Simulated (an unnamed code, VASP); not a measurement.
# Cross-check of Hf (ladder Hf chain) between VASP and the unnamed code

One calculation is typed for both programs; each brings its own data sets. How far apart do they land? Of the first pair: The structure shown is the start of the unnamed-code relaxation below; VASP solves that cell, so the two are compared at the walk's first step.

Calculated with the unnamed code; plane waves, with VASP 6.6.1 beside it; r2SCAN.

### 1. Starting point

The cell holds 2 atoms: 2 Hf. Its edges and angles: a = 9.000 Å, b = 7.500 Å, c = 3.425 Å, α = 90.0°, β = 90.0°, γ = 90.0°. Vacuum lies along a and b. The structure's axis is c.

### 2. The unnamed code: relaxation, r2SCAN

The unnamed code runs on its default PAW (the set named soft_2) files.

The two programs are compared at the cell with which this relaxation starts, whose forces are those of its first step.

The input, input.yaml:

```yaml
crystal:
  lattice:
    - [9.0, 0.0, 0.0]
    - [0.0, 7.5, 0.0]
    - [0.0, 0.0, 3.42475]
  atoms:
    - { symbol: Hf, position: [0.337444444, 0.5, 0.0], spin: 1.0 }
    - { symbol: Hf, position: [0.662555556, 0.5, 0.5], spin: 1.0 }
magnetization:
  spin_polarized: true
kpoints:
  mp_grid: { grid: [1, 1, 24] }
scf:
  occupations: { method: fermi_dirac, width: 0.05 }
hamiltonian:
  xc: r2scan
relax:
  cell: { fix: [a, b, alpha, beta, gamma] }
  max_steps: 60
```

Started as:

```bash
dft run input.yaml --threads 4 --pin off --max-ram 8192MiB --backend cpu --events-out ev --progress --plain --runs-dir out
```

Numbers of over 12 decimals in the logs are rounded to 6 here.

Output:

```text
Engine: dft, aarch64-unknown-linux-gnu
Pseudopotentials: kind: paw
Pseudopotential: Hf, paw, valence charge 26, recommended cutoff 500 eV (meta_gga), Hf.paw
Functional definition: r2SCAN
  parameter k0 = 0.174
  parameter k1 = 0.065
  parameter a1 = 4.9479
  exchange = r2scan_x(k0 = k0, k1 = k1, a1 = a1)
  correlation = r2scan_c
Crystal: 2 atoms, lattice volume = 231.171 Å³
Basis set: ecut = 500 eV, 5887 PW (Γ), exchange–correlation on 288×240×100 points (64 copies of the dense FFT grid, shifted against one another)
Bands: 33, of which v1, the nominal top of the filled ones, is band 26 counted from 1 (25 counted from 0)
Symmetry: 8 space group operations
Space group: Pmma (ITA 51), of the structure as read, at distance tolerance 6.1e-5 Å
Magnetic group: BNS 51.289 (UNI 387), of the structure as read, at distance tolerance 6.1e-5 Å
k-points: 13 of 24
Non-local potential: Hf, projectors of the file, l = 0: 3, l = 1: 2, l = 2: 2, l = 3: 3
PAW form: soft (Blöchl's): semilocal exchange-correlation on the pseudo side does not see the compensation charge
PAW frozen core: Hf, regenerated for the run's functional (the file was generated under x = pbe(κ = 0.804, μ = 0.219515), c = pbe(β = 0.066725))
PAW one-centre angular grid: Hf, 974 points (default); XC on 160 Gauss nodes
Initial density: superposition of atomic densities (neutral atoms: chi_scale 0, normalization atom)
Starting moments: Σ|m| = 2 μB on 2 of 2 sites
Initial wavefunctions: pseudopotential atomic-orbital guess
Functional: x = r2scan, c = r2scan; τ floored in thin density (d = 2e-4 eV/Å³)
SCF iter   1: F=—  HF=-31458.279206 eV  |F-HF|=—  |Δ(HF+E_count)|=         —  Δρ=1.19e-2 (↑1.19e-2 ↓1.04e-2)  dr2=4.62e0  dr2_τ=1.24e-2  dr2_m=1.60e-2  M=2.122 μB ∫|m|=2.122 μB  β_m=1.00  ethr=3.10e-3  ⟨swp⟩=5.8  Hψ=3081  notcnv=0
Mixer restart at iter 1: flushing history
preconditioner: auto → LDOS  [metal: Δε(μ)=0.009 eV  Ē_g=12.018 eV  σ=0.050 eV  W_gap=0.05  n_scr=32 (ndim 8)  ℏωp=14.7 eV  f_vac=0.557  D(μ)=8.93/eV (n_scr^D=78)]
spin=Collinear: LDOS preconditioning applied to the charge; magnetization (m = ρ↑ − ρ↓) channel mixes plain (no charge-response kernel on spin).
SCF iter   2: F=—  HF=-31457.657154 eV  |F-HF|=—  |Δ(HF+E_count)|=   6.22e-1  Δρ=7.66e-3 (↑7.66e-3 ↓7.54e-3)  dr2=1.83e0  dr2_τ=4.73e-3  dr2_m=4.86e-3  M=2.488 μB ∫|m|=2.488 μB  β_m=0.97  ethr=3.10e-3  ⟨swp⟩=2.2  Hψ=1351  notcnv=0  defer=5  κ⁻¹=1.0e0(r=1)
SCF iter   3: F=—  HF=-31457.629886 eV  |F-HF|=—  |Δ(HF+E_count)|=   2.73e-2  Δρ=4.11e-3 (↑3.84e-3 ↓4.11e-3)  dr2=2.50e-1  dr2_τ=1.09e-3  dr2_m=4.53e-3  M=3.246 μB ∫|m|=3.246 μB  β_m=1.00  ethr=3.10e-3  ⟨swp⟩=2.8  Hψ=1202  notcnv=0  defer=5  κ⁻¹=3.0e-2(r=2)
SCF iter   4: F=—  HF=-31457.759341 eV  |F-HF|=—  |Δ(HF+E_count)|=         —  Δρ=4.06e-3 (↑3.32e-3 ↓4.06e-3)  dr2=1.21e-1  dr2_τ=2.04e-3  dr2_m=1.26e-2  M=3.984 μB ∫|m|=3.984 μB  β_m=1.00  ethr=4.81e-4  ⟨swp⟩=2.6  Hψ=1247  notcnv=0  defer=5
Mixer restart at iter 4: flushing history
SCF iter   5: F=—  HF=-31457.814653 eV  |F-HF|=—  |Δ(HF+E_count)|=   5.53e-2  Δρ=2.31e-3 (↑2.10e-3 ↓2.31e-3)  dr2=6.63e-2  dr2_τ=3.59e-4  dr2_m=8.66e-4  M=4.061 μB ∫|m|=4.061 μB  β_m=1.00  ethr=2.32e-4  ⟨swp⟩=2.5  Hψ=1245  notcnv=0  defer=5  κ⁻¹=1.0e0(r=1)
SCF iter   6: F=—  HF=-31457.829083 eV  |F-HF|=—  |Δ(HF+E_count)|=   1.44e-2  Δρ=1.35e-3 (↑1.35e-3 ↓1.32e-3)  dr2=2.30e-2  dr2_τ=8.65e-5  dr2_m=3.36e-4  M=4.120 μB ∫|m|=4.120 μB  β_m=1.00  ethr=1.28e-4  ⟨swp⟩=2.5  Hψ=1213  notcnv=0  defer=5  κ⁻¹=1.3e-1(r=2)
SCF iter   7: F=—  HF=-31457.844467 eV  |F-HF|=—  |Δ(HF+E_count)|=   1.54e-2  Δρ=9.34e-4 (↑9.34e-4 ↓8.20e-4)  dr2=6.96e-3  dr2_τ=4.11e-5  dr2_m=4.58e-4  M=4.131 μB ∫|m|=4.131 μB  β_m=1.00  ethr=4.42e-5  ⟨swp⟩=2.5  Hψ=1705  notcnv=0  defer=6  κ⁻¹=1.7e-2(r=3)
SCF iter   8: F=—  HF=-31457.854061 eV  |F-HF|=—  |Δ(HF+E_count)|=   9.59e-3  Δρ=7.63e-4 (↑7.63e-4 ↓5.34e-4)  dr2=4.34e-3  dr2_τ=2.48e-5  dr2_m=1.83e-4  M=4.116 μB ∫|m|=4.116 μB  β_m=1.00  ethr=1.34e-5  ⟨swp⟩=2.0  Hψ=1647  notcnv=0  defer=6  κ⁻¹=4.9e-3(r=4)
[...]
the starting moments were not kept: the SCF closed with an absolute magnetisation of 2.1e-1 μB, 1.9e-1 μB with each atom counted by its net moment, where they sum to 2 μB in size (2 sites). That is at most 0.1 of that sum.
SCF 8 converged in 12 iterations: F = -31460.153040 eV  dr2 = 3.71e-9
relax step   8: F+E_penalty+E_count = -31460.15304006 eV  Δ(F+E_penalty+E_count) = -4.605e-4 eV  max|allowed force component| = 2.100e-3 eV/Å  Δτ_max = 0.0017 Å  P = +0.304 GPa  Ω = 193.432 Å³  energy of the carried Pulay correction = +7.102e-4 eV  fix = [a, b, alpha, beta, gamma]  reactions: a +1.020, b -0.134 GPa  (12 SCF iters, dr2 threshold 2.00e-7 eV, accepted)
Basis set: ecut = 500 eV, 4917 PW (Γ), exchange–correlation on 288×240×96 points (64 copies of the dense FFT grid, shifted against one another)
Initial wavefunctions: pseudopotential atomic-orbital guess (no wavefunctions were taken with the density)
[...]
preconditioner: auto → LDOS  [metal: Δε(μ)=0.057 eV  Ē_g=11.726 eV  σ=0.050 eV  W_gap=0.28  n_scr=20 (ndim 8)  ℏωp=16.0 eV  f_vac=0.619  D(μ)=2.72/eV (n_scr^D=10)]
spin=Collinear: LDOS preconditioning applied to the charge; magnetization (m = ρ↑ − ρ↓) channel mixes plain (no charge-response kernel on spin).
SCF iter   2: F=—  HF=-31460.152627 eV  |F-HF|=—  |Δ(HF+E_count)|=   1.26e-4  Δρ=2.20e-5 (↑2.20e-5 ↓2.19e-5)  dr2=6.56e-7  dr2_τ=1.47e-7  dr2_m=1.08e-8  M=0.190 μB ∫|m|=0.208 μB  β_m=1.00  ethr=6.74e-9  ⟨swp⟩=3.1  Hψ=1220  notcnv=0  κ⁻¹=1.0e0(r=1)
SCF iter   3: F=—  HF=-31460.152628 eV  |F-HF|=—  |Δ(HF+E_count)|=   1.44e-6  Δρ=1.64e-5 (↑1.63e-5 ↓1.64e-5)  dr2=3.03e-7  dr2_τ=4.41e-8  dr2_m=2.47e-9  M=0.190 μB ∫|m|=0.208 μB  β_m=1.00  ethr=1.26e-9  ⟨swp⟩=2.0  Hψ=921  notcnv=0  κ⁻¹=1.7e-2(r=2)
SCF iter   4: F=—  HF=-31460.152629 eV  |F-HF|=—  |Δ(HF+E_count)|=   1.27e-6  Δρ=8.82e-6 (↑8.74e-6 ↓8.82e-6)  dr2=9.07e-8  dr2_τ=1.20e-8  dr2_m=2.72e-10  M=0.190 μB ∫|m|=0.208 μB  β_m=1.00  ethr=5.82e-10  ⟨swp⟩=2.0  Hψ=985  notcnv=0  κ⁻¹=2.9e-3(r=3)
SCF iter   5: F=—  HF=-31460.152630 eV  |F-HF|=—  |Δ(HF+E_count)|=   3.47e-7  Δρ=4.16e-6 (↑4.13e-6 ↓4.16e-6)  dr2=3.16e-8  dr2_τ=2.65e-9  dr2_m=1.51e-11  M=0.190 μB ∫|m|=0.208 μB  β_m=1.00  ethr=1.74e-10  ⟨swp⟩=2.0  Hψ=1001  notcnv=0  κ⁻¹=6.8e-4(r=4)
SCF iter   6: F=—  HF=-31460.152630 eV  |F-HF|=—  |Δ(HF+E_count)|=   7.15e-8  Δρ=1.05e-6 (↑9.08e-7 ↓1.05e-6)  dr2=4.08e-9  dr2_τ=1.48e-10  dr2_m=9.93e-11  M=0.190 μB ∫|m|=0.208 μB  β_m=1.00  ethr=6.08e-11  ⟨swp⟩=2.3  Hψ=1414  notcnv=0  κ⁻¹=4.1e-5(r=5)
SCF iter   7: F=—  HF=-31460.152630 eV  |F-HF|=—  |Δ(HF+E_count)|=   5.16e-9  Δρ=4.86e-7 (↑4.18e-7 ↓4.86e-7)  dr2=1.71e-9  dr2_τ=2.37e-11  dr2_m=1.07e-11  M=0.190 μB ∫|m|=0.208 μB  β_m=1.00  ethr=7.85e-12  ⟨swp⟩=2.0  Hψ=1522  notcnv=0  κ⁻¹=8.7e-6(r=6)
SCF iter   8: F=—  HF=-31460.152630 eV  |F-HF|=—  |Δ(HF+E_count)|=  3.67e-10  Δρ=2.88e-7 (↑2.79e-7 ↓2.88e-7)  dr2=8.56e-10  dr2_τ=1.32e-11  dr2_m=7.85e-13  M=0.190 μB ∫|m|=0.208 μB  β_m=1.00  ethr=3.28e-12  ⟨swp⟩=2.5  Hψ=1224  notcnv=0  κ⁻¹=6.1e-6(r=7)
SCF iter   9: F=—  HF=-31460.152630 eV  |F-HF|=—  |Δ(HF+E_count)|=  3.20e-10  Δρ=1.46e-7 (↑1.46e-7 ↓1.33e-7)  dr2=1.77e-10  dr2_τ=1.79e-12  dr2_m=4.33e-12  M=0.190 μB ∫|m|=0.208 μB  β_m=1.00  ethr=1.65e-12  ⟨swp⟩=2.1  Hψ=1389  notcnv=0  κ⁻¹=1.7e-6(r=8)
SCF iter  10: F=—  HF=-31460.152630 eV  |F-HF|=—  |Δ(HF+E_count)|=  5.09e-11  Δρ=9.90e-8 (↑9.83e-8 ↓9.90e-8)  dr2=6.91e-11  dr2_τ=8.12e-13  dr2_m=3.46e-12  M=0.190 μB ∫|m|=0.208 μB  β_m=1.00  ethr=1.00e-12  ⟨swp⟩=1.8  Hψ=929  notcnv=0  κ⁻¹=3.4e-5(r=8)
SCF iter  11: F=-31460.152630 eV  HF=-31460.152630 eV  |F-HF|=1.46e-11  |Δ(HF+E_count)|=  8.73e-11  Δρ=4.66e-8 (↑4.61e-8 ↓4.66e-8)  dr2=1.06e-11  dr2_τ=2.82e-13  dr2_m=2.34e-13  M=0.190 μB ∫|m|=0.208 μB  ethr=1.00e-12  ⟨swp⟩=4.9  Hψ=4070  notcnv=0
the starting moments were not kept: the SCF closed with an absolute magnetisation of 2.1e-1 μB, 1.9e-1 μB with each atom counted by its net moment, where they sum to 2 μB in size (2 sites). That is at most 0.1 of that sum.
SCF 9 converged in 11 iterations: F = -31460.152630 eV  dr2 = 1.06e-11
relax step   9: F+E_penalty+E_count = -31460.15262978 eV  Δ(F+E_penalty+E_count) = +4.103e-4 eV  max|allowed force component| = 1.982e-3 eV/Å  Δτ_max = 0.0000 Å  P = +0.302 GPa  Ω = 193.432 Å³  fix = [a, b, alpha, beta, gamma]  reactions: a +1.019, b -0.136 GPa  stress off target by 2.45e-2 GPa on what of the cell is left free  SCF on the basis re-selected at this cell (its energy is not comparable with the rows above)  (11 SCF iters)
basis re-selected at this cell: Δ(F+E_penalty+E_count) = +4.103e-4 eV, ΔP = -0.001 GPa vs the last step (what re-selecting the basis moved, of the pressure what is left beyond the Pulay correction that the steps carried, after the strain that the cell walked since its last selection, with what the two solves' SCF thresholds leave and, on support functions, any second-order correction that the steps lacked; it is no measure of the basis error at this ecutwfc). The dense FFT grid was sized anew with the basis: this SCF ran on 72×60×24 points, the steps before it on 72×60×25, so part of this shift can come from that change (see relax.cell in the input reference). [rest of the remark cut]
SCF converged after 11 iterations
Stability not checked: this state was not tested for a lower state beside it, because the mixer in use, unlike msr1, does not test its closes by its own steps (another_mixer; see scf.mixing.algorithm and scf.lower_state_search)
Magnetization: 0.1903 μB (26.0951 up, 25.9049 down)
Absolute magnetization: 0.2093 μB (∫|ρ↑−ρ↓|, with the PAW one-centre terms)
Spin contamination: 0.0023 ħ² per cell (⟨S²⟩ above its minimum at these occupations)
Per-site moments (μB) at R_I (Å): [(0.024456, 1.104319), (0.024456, 1.104319)]
Free energy (F): -31460.152630 eV
Harris-Foulkes:  -31460.152630 eV  (|F-HF|=1.46e-11)
Internal energy: -31460.130245 eV  (E = F + TS)
E sigma→0 (E₀):  -31460.141437 eV
Entropy (-TS):   -0.022385 eV (-11.193 meV/atom)
Fermi energy:    2.034764 eV
--- Per-component energies (eV) ---
  E_band       = -876.084987
  E_kinetic    = 855.446906
  E_local      = -25316.899622  (includes V_loc(G=0)·N_el)
  E_nonlocal   = -2497.406340
  E_hartree    = 11899.766641
  E_xc         = -564.845052
  E_vxc        = -585.818518  (∫ρ·V_xc dr)
  E_paw        = -13905.141361  (= ΣΔE_a)
  E_vpaw       = 2838.707255  (= ΣTr[D̂ρ^β])
  E_aug_tail   = -0.000002  (compensation charges beyond the density's cutoff)
  E_vtau       = 30.351844  (kinetic-family band-sum trace: ∫τ·v_τ [+ j·A + Jᵃ·Aᵃ] dr)
  E_ewald      = -1931.694458
  E_core_change = 0.643044  (= ΣΔE_core)
  E_smearing   = -0.022385  (= −TS)
  E_closure    = -0.000000  (closes the sum)
  Σ components = -31460.152630   (vs F -31460.152630, Δ=0.00e0)
--- Forces (eV/Å), atoms counted from 1 ---
  atom   1  Hf     0.00198231    -0.00000000     0.00000000
  atom   2  Hf    -0.00198231     0.00000000    -0.00000000
  max |Σ_I F_I| component: 4.34e-19 eV/Å
--- Stress (GPa, compression-positive) ---
        1.018827       0.000000       0.000000
        0.000000      -0.135890       0.000000
        0.000000       0.000000       0.024524
  P = ⅓ Tr σ = 0.3025 GPa (3.025 kbar)
--- Relaxed structure (8 steps of the walk, 7 accepted, 1 SCFs on fresh bases) ---
  F+E_penalty+E_count = -31460.15262978 eV   max|allowed force component| = 1.982e-3 eV/Å   (the final SCF, on the basis selected at the relaxed cell)
  cell:  # Å, volume = 193.4316 Å³
    - [9.0, 0, 0]
    - [0, 7.5, 0]
    - [0, 0, 2.865653]
  atoms:
    - { symbol: Hf, position: [0.374365, 0.5, -5.385940910078375e-18] }
    - { symbol: Hf, position: [0.625635, 0.5, 0.5] }
```

Wall time 2.6 min (4 threads of Arm Neoverse V2, shared host).

[end of part 1 of 2]

[Lines on the potential files, build, host, timing and source positions are cut from VASP's logs without a mark.]

[Logs are printed without paths, hosts, clocks, repeated set-up lines and the standing remarks that a program may print on its own settings, such as how far it seeks lower states.]

[Hosts, paths, dates, database ids (printed as entryN), source tags and the programs' standing remarks are cut or masked in the printed files.]

[VASP runs that did not converge can be left out without a line of their own.]
